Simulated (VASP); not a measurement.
A convergence study with VASP on ZrN (rock salt): a few settings are varied, all else stays as given below, so the limit is that of these other settings. The cell's lengths are 1 % over those of the tabulated start and one atom is moved, so it is off equilibrium.

```
CELL_PARAMETERS angstrom
      0.00000     2.31290     2.31290
      2.31290     0.00000     2.31290
      2.31290     2.31290     0.00000
ATOMIC_POSITIONS crystal
  Zr 0.00000 0.00000 0.00000
  N  0.48690 0.51310 0.51310
```

These are LDA (Ceperley-Alder, Perdew-Zunger), VASP's LDA PAW potentials (set 64) (plane waves; VASP) values and carry that method's errors. The last row used: 700 eV cut-off, 11×11×11 Γ-centred mesh, first-order Methfessel-Paxton smearing of 0.10 eV, potentials Zr_sv N.

```tsv
setting	E (eV/atom)	pressure (GPa)	electronic steps
ALGO = Normal, EDIFF = 1E-2	-11.1609	-16.33	9
ALGO = Normal, EDIFF = 1E-3	-11.1606	-16.18	10
ALGO = Normal, EDIFF = 1E-4	-11.1606	-15.39	11
ALGO = Normal, EDIFF = 1E-5	-11.1606	-15.30	12
ALGO = Normal, EDIFF = 1E-6	-11.1606	-15.32	13
ALGO = Normal, EDIFF = 1E-8	-11.1606	-15.32	14
ALGO = Normal, EDIFF = 1E-9	-11.1606	-15.32	16
ALGO = Fast, EDIFF = 1E-2	-11.1590	-17.54	10
ALGO = Fast, EDIFF = 1E-3	-11.1606	-16.57	12
ALGO = Fast, EDIFF = 1E-4	-11.1605	-15.65	15
ALGO = Fast, EDIFF = 1E-5	-11.1606	-15.51	17
ALGO = Fast, EDIFF = 1E-6	-11.1606	-15.32	20
ALGO = Fast, EDIFF = 1E-7	-11.1606	-15.33	23
ALGO = Fast, EDIFF = 1E-8	-11.1606	-15.32	27
ALGO = All, EDIFF = 1E-2	-11.1590	-14.34	12
ALGO = All, EDIFF = 1E-3	-11.1602	-15.99	14
ALGO = All, EDIFF = 1E-4	-11.1605	-15.45	17
ALGO = All, EDIFF = 1E-5	-11.1605	-15.31	21
ALGO = All, EDIFF = 1E-6	-11.1606	-15.33	26
ALGO = All, EDIFF = 1E-7	-11.1606	-15.32	31
ALGO = All, EDIFF = 1E-8	-11.1606	-15.32	37
ALGO = All, EDIFF = 1E-9	-11.1606	-15.32	42
```

Left out are rungs that failed or repeat a setting and relaxations that didn't move; long series are thinned to 24 rows.

The compound is ZrN in the rock salt structure. The cell was not relaxed at this level, it is distorted from the ideal structure. The electron count is odd and the run is not spin-polarised, which forces a metal.
